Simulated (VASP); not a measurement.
# Zn: surface energy and work function by face, part 2 of 4

Which face of Zn is cheapest, and which holds its electrons hardest?

VASP 6.6.1; PBEsol; plane waves and PAW (Zn).

So far. Step 3 (The bulk reference, job self-consistent run, k-mesh …): The run ends at a pressure of 0.21 GPa.

### 4. Relaxing the slab, 8 atoms, face Zn(0001)

System of this step: Zn(0001). The cell holds 8 atoms: 8 Zn. Its edges and angles: a = 2.639 Å, b = 2.639 Å, c = 31.285 Å, α = 90.0°, β = 90.0°, γ = 60.0°. It derives from Zn. 8 layers of hcp Zn, cut at this functional's lattice. Vacuum lies along c.

All atoms relax at the fixed cell.

The input, INCAR:

```
SYSTEM = Zn
PREC = Normal
ENCUT = 320
EDIFF = 1E-05
NELM = 120
ISMEAR = 1
SIGMA = 0.15
LREAL = .FALSE.
ALGO = Fast
GGA = PS
NBANDS = 59
LORBIT = 11
LWAVE = .FALSE.
LCHARG = .FALSE.
KPAR = 4
IBRION = 2
NSW = 40
ISIF = 2
EDIFFG = -0.03
POTIM = 0.4
MAXMIX = 40
```

The input, POSCAR:

```
Zn
1.0
    2.6389024589      0.0000000000      0.0000000000
    1.3194512294      2.2853565675      0.0000000000
    0.0000000000      0.0000000000     31.2850701468
Zn
8
Direct
    0.6666666700      0.6666666700      0.2397309600
    0.0000000000      0.0000000000      0.3140935500
    0.6666666700      0.6666666700      0.3884561300
    0.0000000000      0.0000000000      0.4628187100
    0.6666666700      0.6666666700      0.5371812900
    0.0000000000      0.0000000000      0.6115438700
    0.6666666700      0.6666666700      0.6859064500
    0.0000000000      0.0000000000      0.7602690400
```

The input, KPOINTS:

```
Automatic mesh
0
Gamma
15 15 1
0 0 0
```

PAW data sets: Zn (PBE family, release 64).

Command:

```
> mpirun -np 4 vasp_std
```

Output:

```text
[banner, memory and clock lines left out]
running    4 mpi-ranks, on    1 nodes
 distrk:  each k-point on    1 cores,    4 groups
 distr:  one band on    1 cores,    1 groups

 POSCAR found type information on POSCAR Zn
 POSCAR found :  1 types and       8 ions
 [... a notice as in an earlier step ...]

 LDA part: xc-table for (Slater+PW92), standard interpolation
 POSCAR, INCAR and KPOINTS ok, starting setup
 FFT: planning ... GRIDC
 FFT: planning ... GRID_SOFT
 FFT: planning ... GRID
 WAVECAR not read
 entering main loop
       N       E                     dE             d eps       ncg     rms          rms(c)
DAV:   1     0.589825891775E+03    0.58983E+03   -0.35997E+04  3282   0.167E+03
DAV:   2     0.448854935315E+02   -0.54494E+03   -0.52623E+03  3194   0.387E+02
DAV:   3    -0.122664381768E+02   -0.57152E+02   -0.56376E+02  3380   0.138E+02
DAV:   4    -0.135216356187E+02   -0.12552E+01   -0.12508E+01  3506   0.228E+01
DAV:   5    -0.135293703792E+02   -0.77348E-02   -0.77312E-02  3479   0.142E+00    0.930E+00
RMM:   6    -0.123780867698E+02    0.11513E+01   -0.61590E+00  3186   0.178E+01    0.683E+00
RMM:   7    -0.123281519371E+02    0.49935E-01   -0.18002E-01  3204   0.355E+00    0.362E+00
RMM:   8    -0.125624469833E+02   -0.23430E+00   -0.90009E-02  3204   0.127E+00    0.177E+00
RMM:   9    -0.122811660237E+02    0.28128E+00   -0.43210E-02  3209   0.117E+00    0.161E-01
RMM:  10    -0.122807206901E+02    0.44533E-03   -0.35114E-03  3220   0.323E-01    0.622E-02
RMM:  11    -0.122807292028E+02   -0.85127E-05   -0.40850E-04  3209   0.108E-01    0.400E-02
RMM:  12    -0.122807366290E+02   -0.74261E-05   -0.63680E-05  2654   0.386E-02
   1 F= -.12280737E+02 E0= -.12281014E+02  d E =-.122807E+02
 curvature:   0.00 expect dE= 0.000E+00 dE for cont linesearch  0.000E+00
 trial: gam= 0.00000 g(F)=  0.242E-02 g(S)=  0.000E+00 ort = 0.000E+00 (trialstep = 0.100E+01)
 search vector abs. value=  0.242E-02
 bond charge predicted
       N       E                     dE             d eps       ncg     rms          rms(c)
DAV:   1    -0.122827418956E+02   -0.20127E-02   -0.46836E-01  3523   0.307E+00    0.391E-02
RMM:   2    -0.122829095780E+02   -0.16768E-03   -0.16074E-03  3195   0.250E-01    0.288E-02
RMM:   3    -0.122829336396E+02   -0.24062E-04   -0.18968E-04  3155   0.719E-02    0.155E-02
RMM:   4    -0.122829442965E+02   -0.10657E-04   -0.31794E-05  2082   0.323E-02    0.590E-03
RMM:   5    -0.122829564722E+02   -0.12176E-04   -0.84477E-06  1837   0.163E-02    0.299E-03
RMM:   6    -0.122829692811E+02   -0.12809E-04   -0.25932E-06  1760   0.728E-03    0.210E-03
RMM:   7    -0.122829755752E+02   -0.62941E-05   -0.10297E-06  1719   0.535E-03
   2 F= -.12282976E+02 E0= -.12283253E+02  d E =-.223895E-02
[...]
3 F= -.12286666E+02 E0= -.12286916E+02  d E =-.592967E-02
[...]
4 F= -.12286992E+02 E0= -.12287229E+02  d E =-.625537E-02
[...]
5 F= -.12287050E+02 E0= -.12287279E+02  d E =-.631363E-02
[...]
6 F= -.12287047E+02 E0= -.12287278E+02  d E =-.631054E-02
 curvature:  -3.04 expect dE=-0.532E-03 dE for cont linesearch -0.110E-04
 ZBRENT: accuracy reached
 trial: gam= 0.03354 g(F)=  0.175E-03 g(S)=  0.000E+00 ort = 0.937E-04 (trialstep = 0.183E+01)
 search vector abs. value=  0.184E-03
 bond charge predicted
       N       E                     dE             d eps       ncg     rms          rms(c)
DAV:   1    -0.122872906371E+02   -0.24558E-03   -0.11844E-01  3257   0.158E+00    0.210E-02
RMM:   2    -0.122873147595E+02   -0.24122E-04   -0.32929E-04  3176   0.119E-01    0.129E-02
RMM:   3    -0.122873145942E+02    0.16527E-06   -0.43349E-05  2482   0.329E-02
   7 F= -.12287315E+02 E0= -.12287533E+02  d E =-.267429E-03
 trial-energy change:   -0.000267  1 .order   -0.000265   -0.000326   -0.000204
 step:   4.9054(harm=  4.9054)  dis= 0.00765  next Energy=   -12.287484 (dE=-0.437E-03)
 reached required accuracy - stopping structural energy minimisation
```

Run time: 63 s. Hardware: 4 MPI ranks of AMD EPYC 7R43, shared host; peak memory 0.73 GiB; 4.1 min of CPU time.

From OUTCAR (step 4):

```text
  LATTYP: Found a hexagonal cell.
 ALAT       =     2.6389024589
 C/A-ratio  =    11.8553340393

 Subroutine GETGRP returns: Found 12 space group operations
 (whereof  6 operations were pure point group operations)

The static configuration has the point symmetry C_3v.
 The point group associated with its full space group is D_3d.

 Found     27 irreducible k-points:

   k-points           NKPTS =     27   k-points in BZ     NKDIM =     27   number of bands    NBANDS=     59

   dimension x,y,z NGX =    12 NGY =   12 NGZ =  140
   dimension x,y,z NGXF=    24 NGYF=   24 NGZF=  280

   ENCUT  =  320.0 eV  23.52 Ry    4.85 a.u.   3.85  3.85 45.63*2*pi/ulx,y,z

   NELECT =      96.0000    total number of electrons

 E-fermi :   0.4801

 k-point     1 :       0.0000    0.0000    0.0000
  band No.  band energies     occupation
    ...
     46      -6.2287      2.00000
     47      -5.0467      2.00000
     48      -3.4008      2.00000
     49      -2.5855      2.00000
     50      -0.3466      2.00000
     51       1.4424     -0.00000
     52       3.0863     -0.00000
     53       4.0825      0.00000
     54       4.8860      0.00000
     55       5.0060      0.00000
    ...

 k-point     2 :       0.0667    0.0000    0.0000
  band No.  band energies     occupation
    ...
     46      -6.0343      2.00000
     47      -4.8848      2.00000
     48      -3.2804      2.00000
     49      -2.3999      2.00000
     50      -0.2232      2.00000
     51       1.5654     -0.00000
     52       3.2083     -0.00000
     53       4.2089      0.00000
     54       5.0144      0.00000
     55       5.1305      0.00000
    ...

  Total       -1.9223610     -1.9223610      0.1631005      0.0000000     -0.0000000      0.0000000
  in kB      -16.3241689    -16.3241689      1.3850054      0.0000000     -0.0000000      0.0000000
  external PRESSURE =     -10.4211108 kB  Pullay stress =       0.0000000 kB

  energy-cutoff  :      320.00
  volume of cell :      188.68
      direct lattice vectors                 reciprocal lattice vectors
     2.638902459  0.000000000  0.000000000     0.378945420 -0.218784240  0.000000000
     1.319451229  2.285356568  0.000000000     0.000000000  0.437568480  0.000000000
     0.000000000  0.000000000 31.285070147     0.000000000  0.000000000  0.031964128

 POSITION                                       TOTAL-FORCE (eV/Angst)
 -----------------------------------------------------------------------------------
      2.63890      1.52357      7.47308        -0.000000     -0.000000     -0.012756
      2.63890      0.00000      9.84835         0.000000      0.000000     -0.011504
      2.63890      1.52357     12.16193         0.000000      0.000000      0.023366
      0.00000      0.00000     14.47355        -0.000000      0.000000      0.009737
      2.63890      1.52357     16.81152         0.000000     -0.000000     -0.009737
      1.31945      2.28536     19.12314        -0.000000     -0.000000     -0.023366
      2.63890      1.52357     21.43672        -0.000000     -0.000000      0.011504
      1.31945      2.28536     23.81199         0.000000      0.000000      0.012756
 -----------------------------------------------------------------------------------
    total drift:                               -0.000005     -0.000003     -0.000001

  FREE ENERGIE OF THE ION-ELECTRON SYSTEM (eV)
  ---------------------------------------------------
  free  energy   TOTEN  =       -12.2873145942 eV

  energy  without entropy=      -12.2879705312  energy(sigma->0) =      -12.28753324

 total charge
# of ion       s       p       d       tot
------------------------------------------
    1        0.607   0.433   9.709  10.749
    2        0.604   0.494   9.715  10.814
    3        0.598   0.508   9.718  10.823
    4        0.598   0.503   9.718  10.818
    5        0.598   0.503   9.718  10.818
    6        0.598   0.508   9.718  10.823
    7        0.604   0.494   9.715  10.814
    8        0.607   0.433   9.709  10.749
--------------------------------------------------
tot          4.813   3.877  77.720  86.410

[... 1 part as in an earlier step ...]

[... 7 further parts left out ...]
```

The run keeps the 12 symmetry operations of its start, so it cannot find a distortion of lower symmetry.

Relaxation path:

| step | energy less that of the first step (eV) | largest force (eV/Å) |
| --- | --- | --- |
| 1 | 0.0000 | 0.1272 |
| 2 | -0.0022 | 0.1054 |
| 3 | -0.0059 | 0.0344 |
| 4 | -0.0063 | 0.0368 |
| 5 | -0.0063 | 0.0378 |
| 6 | -0.0063 | 0.0394 |
| 7 | -0.0066 | 0.0234 |

The atoms that moved most (Å):

| atom | dx | dy | dz | length |
| --- | --- | --- | --- | --- |
| Zn8 | 0.000 | 0.000 | 0.027 | 0.027 |
| Zn1 | 0.000 | 0.000 | -0.027 | 0.027 |
| Zn2 | 0.000 | 0.000 | 0.022 | 0.022 |
| Zn7 | 0.000 | 0.000 | -0.022 | 0.022 |
| Zn6 | 0.000 | 0.000 | -0.009 | 0.009 |
| Zn3 | 0.000 | 0.000 | 0.009 | 0.009 |
| Zn4 | 0.000 | 0.000 | -0.006 | 0.006 |
| Zn5 | 0.000 | 0.000 | 0.006 | 0.006 |

Final coordinates:

```
Zn
1.0
     2.63890    0.00000    0.00000
     1.31945    2.28536    0.00000
     0.00000    0.00000   31.28507
Zn
8
Direct
  0.66667 0.66667 0.23887
  0.00000 0.00000 0.31479
  0.66667 0.66667 0.38875
  0.00000 0.00000 0.46263
  0.66667 0.66667 0.53737
  0.00000 0.00000 0.61125
  0.66667 0.66667 0.68521
  0.00000 0.00000 0.76113
```

Numbers from this step:

```
electronic cycles       : 36
electrons               : 96
free energy (TOTEN)     : -12.29 eV
energy at zero smearing : -12.29 eV
Fermi energy            : 0.4801 eV
```

The run ended after 7 ionic steps, 0.007 eV below its first step, once the forces on the free atoms met EDIFFG = -0.03.

### 5. Vacuum level and density of states, 8 atoms, face Zn(0001)

A static run writes the electrostatic potential without exchange and correlation (LVHAR), which is flat in the vacuum and gives the level to count from. The dipole correction cancels the field that unlike faces would set up across the vacuum.

The input, INCAR:

```
SYSTEM = Zn
PREC = Normal
ENCUT = 320
EDIFF = 1E-06
NELM = 120
ISMEAR = 1
SIGMA = 0.15
LREAL = .FALSE.
ALGO = Fast
GGA = PS
NBANDS = 59
LORBIT = 11
LWAVE = .FALSE.
LCHARG = .TRUE.
KPAR = 4
IDIPOL = 3
LDIPOL = .TRUE.
DIPOL = 0.5 0.5 0.5
LVHAR = .TRUE.
LVACPOTAV = .TRUE.
NEDOS = 1500
```

The input, POSCAR:

```
Zn
1.0
    2.6389024589      0.0000000000      0.0000000000
    1.3194512294      2.2853565675      0.0000000000
    0.0000000000      0.0000000000     31.2850701468
Zn
8
Direct
    0.6666666700      0.6666666700      0.2388704573
    0.0000000000      0.0000000000      0.3147938003
    0.6666666700      0.6666666700      0.3887454628
    0.0000000000      0.0000000000      0.4626343640
    0.6666666700      0.6666666700      0.5373656360
    0.0000000000      0.0000000000      0.6112545372
    0.6666666700      0.6666666700      0.6852061997
    0.0000000000      0.0000000000      0.7611295427
```

KPOINTS is that of step 4.

Command:

```
> mpirun -np 4 vasp_std
```

Output:

```text
[... set-up lines as in an earlier step ...]
 entering main loop
       N       E                     dE             d eps       ncg     rms          rms(c)
DAV:   1     0.590464206838E+03    0.59046E+03   -0.35949E+04  3258   0.167E+03
DAV:   2     0.448947140807E+02   -0.54557E+03   -0.52696E+03  3186   0.387E+02
DAV:   3    -0.122715410017E+02   -0.57166E+02   -0.56414E+02  3410   0.138E+02
DAV:   4    -0.135218866640E+02   -0.12503E+01   -0.12457E+01  3483   0.228E+01
DAV:   5    -0.135295613460E+02   -0.76747E-02   -0.76714E-02  3484   0.141E+00    0.926E+00
RMM:   6    -0.123847873903E+02    0.11448E+01   -0.61309E+00  3425   0.178E+01    0.681E+00
RMM:   7    -0.123358034892E+02    0.48984E-01   -0.17897E-01  3557   0.353E+00    0.361E+00
RMM:   8    -0.125756594335E+02   -0.23986E+00   -0.91730E-02  3701   0.128E+00    0.180E+00
RMM:   9    -0.122874194506E+02    0.28824E+00   -0.45151E-02  3654   0.119E+00    0.155E-01
RMM:  10    -0.122872114096E+02    0.20804E-03   -0.34940E-03  3626   0.328E-01    0.616E-02
RMM:  11    -0.122872140674E+02   -0.26578E-05   -0.40133E-04  3664   0.108E-01    0.401E-02
RMM:  12    -0.122872255459E+02   -0.11479E-04   -0.63364E-05  3641   0.365E-02    0.781E-03
RMM:  13    -0.122872447004E+02   -0.19154E-04   -0.17792E-05  3572   0.196E-02    0.439E-03
RMM:  14    -0.122872725596E+02   -0.27859E-04   -0.63354E-06  2638   0.969E-03    0.298E-03
RMM:  15    -0.122872967340E+02   -0.24174E-04   -0.39177E-06  2529   0.559E-03    0.225E-03
RMM:  16    -0.122873082076E+02   -0.11474E-04   -0.15145E-06  2415   0.447E-03    0.185E-03
RMM:  17    -0.122873137131E+02   -0.55055E-05   -0.67365E-07  2326   0.262E-03    0.167E-03
RMM:  18    -0.122873178786E+02   -0.41656E-05   -0.12236E-07  2025   0.148E-03    0.156E-03
RMM:  19    -0.122873222558E+02   -0.43771E-05   -0.76609E-08  1449   0.108E-03    0.154E-03
RMM:  20    -0.122873236540E+02   -0.13982E-05   -0.61563E-09   813   0.773E-04    0.152E-03
RMM:  21    -0.122873248891E+02   -0.12351E-05   -0.18425E-08   862   0.843E-04    0.151E-03
RMM:  22    -0.122873251656E+02   -0.27650E-06   -0.50637E-09   759   0.824E-04
 -----------------------------------------------------------------------------
|                                                                             |
|           W    W    AA    RRRRR   N    N  II  N    N   GGGG   !!!           |
|           W    W   A  A   R    R  NN   N  II  NN   N  G    G  !!!           |
|           W    W  A    A  R    R  N N  N  II  N N  N  G       !!!           |
|           W WW W  AAAAAA  RRRRR   N  N N  II  N  N N  G  GGG   !            |
|           WW  WW  A    A  R   R   N   NN  II  N   NN  G    G                |
|           W    W  A    A  R    R  N    N  II  N    N   GGGG   !!!           |
|                                                                             |
|     Did not find any points to average over, which means that no vacuum     |
|     field-free region was found. Please increase the size of  your cell     |
|     in the dimension of the dipole correction to obtain accurate            |
|     workfunction values.                                                    |
|                                                                             |
 -----------------------------------------------------------------------------

   1 F= -.12287325E+02 E0= -.12287542E+02  d E =0.651842E-03
```

It took 32 s on 4 MPI ranks; peak memory 0.75 GiB; 2 min of CPU time.

Parts of OUTCAR (step 5):

```text
   NELECT =      96.0000    total number of electrons

 dipolmoment           0.000000      0.000000      0.000000 electrons x Angstroem

 E-fermi :   0.4806

 k-point     1 :       0.0000    0.0000    0.0000
  band No.  band energies     occupation
    ...
     46      -6.2283      2.00000
     47      -5.0466      2.00000
     48      -3.4005      2.00000
     49      -2.5851      2.00000
     50      -0.3463      2.00000
     51       1.4425     -0.00000
     52       3.0849     -0.00000
     53       4.1067      0.00000
     54       4.8819      0.00000
     55       5.0987      0.00000
    ...

  Total       -1.7714515     -1.7714515      0.3084847      0.0000000     -0.0000000      0.0000000
  in kB      -15.0426865    -15.0426865      2.6195689      0.0000000     -0.0000000      0.0000000
  external PRESSURE =      -9.1552680 kB  Pullay stress =       0.0000000 kB

 POSITION                                       TOTAL-FORCE (eV/Angst)
 -----------------------------------------------------------------------------------
      2.63890      1.52357      7.47308        -0.000000     -0.000000     -0.015681
      0.00000      0.00000      9.84835        -0.000000     -0.000000     -0.013459
      2.63890      1.52357     12.16193        -0.000000     -0.000000      0.026217
      0.00000      0.00000     14.47355        -0.000000      0.000000      0.010746
      2.63890      1.52357     16.81152         0.000000      0.000000     -0.010746
      0.00000      0.00000     19.12314         0.000000      0.000000     -0.026217
      2.63890      1.52357     21.43672        -0.000000      0.000000      0.013459
      0.00000      0.00000     23.81199         0.000000      0.000000      0.015681
 -----------------------------------------------------------------------------------
    total drift:                               -0.000005     -0.000003     -0.000001

  FREE ENERGIE OF THE ION-ELECTRON SYSTEM (eV)
  ---------------------------------------------------
  free  energy   TOTEN  =       -12.2873251656 eV

  energy  without entropy=      -12.2879770081  energy(sigma->0) =      -12.28754245

 vacuum level on the upper side and lower side of the slab         4.643         4.643

[... 9 parts as in an earlier step ...]

[... 8 further parts left out ...]
```

This step gave:

| Property | Result |
| --- | --- |
| electronic cycles | 22 |
| Fermi energy | 0.4806 eV |
| dipole moment | 0, 0, 0 e·Å |
| vacuum levels | 4.643, 4.643 eV |
| work functions of the upper and lower face | 4.162, 4.162 eV |

The planar average of the electrostatic potential oscillates, so the rows of the table below give means over windows of 2.35 Å about each position, cut where the curve ends. Its maxima inside the range that stand out by 2 % of the span (Å: eV): 8.7: 0.176, 11.1: -0.187, 13.3: -0.144, 15.6: -0.0095, 18.0: -0.144, 20.2: -0.187, 22.6: 0.176. Its minima: 7.5: -5.90, 9.8: -6.20, 12.2: -6.22, 14.5: -6.22, 16.8: -6.22, 19.1: -6.22, 21.5: -6.20, 23.8: -5.90.

Zero at the Fermi level. Planar average of the electrostatic potential against height; means over each step:

```
height (Å)  planar average of the electrostatic potential (eV)
      1.18                                                4.17
      3.53                                                4.16
      5.88                                                2.01
      8.23                                               -3.35
     10.58                                               -3.71
     12.93                                               -3.72
     15.28                                               -3.64
     17.63                                               -3.73
     19.98                                               -3.73
     22.33                                               -3.44
     24.68                                               -1.01
     27.03                                                4.13
     29.38                                                4.17
```

Density of states in the PAW spheres, an atom over height of the layer and energy from the Fermi level.

Ten even steps from '_' (0.047 states/eV) to '@' (0.260 states/eV), each cell a mean:
```
====--====--====
**############**
..--==----==--..
__..--====--..__
==----====----==
%%##**++++**##%%
==++::....::++==
::--..----..--::
@@##@@####@@##@@
******++++******
++++##%%%%##++++
++==++++++++==++
==------------==
**++========++**
####********####
==++++++++++++==
--==**====**==--
**++**####**++**
--::..::::..::--
++**========**++
--==--====--==--
::====::::====::
```
Columns: height of the layer (Å) from 7.5 to 23.8; rows upwards: energy from the Fermi level (eV) from -4.9 to 0.5.

Valence density in the ca plane at fractional y = 0.000, with atoms of Zn within 0.2 Å of it. It is the smooth field of the valence electrons, not physical close to the nuclei.

Values in e/Å³, 5 rows by 16 columns, each cell a mean:
```
 0  6  3  0  0  1  8  1  0  0  2  6  0  0  0  0
 0  1  0  0  0  0  1  0  0  0  0  1  0  0  0  0
 0  0  0  0  1  0  0  0  1  0  0  0  0  0  0  0
 0  2  1  0  0  0  2  0  0  0  1  2  0  0  0  0
 0  9  4  0  0  1 11  1  0  0  3  9  0  0  0  0
```
Columns run along c (16.0 Å, from fractional 0.41 to 0.92 of the cell), rows up along a (2.6 Å). Atoms in or near the plane, at fractional coordinates: Zn at (0.46, 0.00), Zn at (0.61, 0.00), Zn at (0.76, 0.00).

The map of layer states is cut here 0.5 eV above the Fermi level, so it leaves out the states above that, and it starts at -5 eV, leaving out a taller peak below that would set the scale.

The vacuum level lies 4.16 eV above the Fermi level at the upper face; both faces agree, as the slab has next to no dipole.

The program found no field-free point at its default tolerance, but its printed level agrees with the flat part of the planar average.

On this mesh the fine structure of the density of states is sampling noise, and high empty states may be cut by the number of bands.

[end of part 2 of 4]

[Lines on the potential files, build, host, timing and source positions are cut from VASP's logs without a mark.]

[Logs are printed without paths, hosts, clocks, repeated set-up lines and the standing remarks that a program may print on its own settings, such as how far it seeks lower states.]

[Hosts, paths, dates, database ids (printed as entryN), source tags and the programs' standing remarks are cut or masked in the printed files.]

[Runs that stopped without an error message from VASP are left out.]

[In band tables of VASP the shares of atoms and orbitals are scaled to a sum of 1 inside the atoms' spheres.]
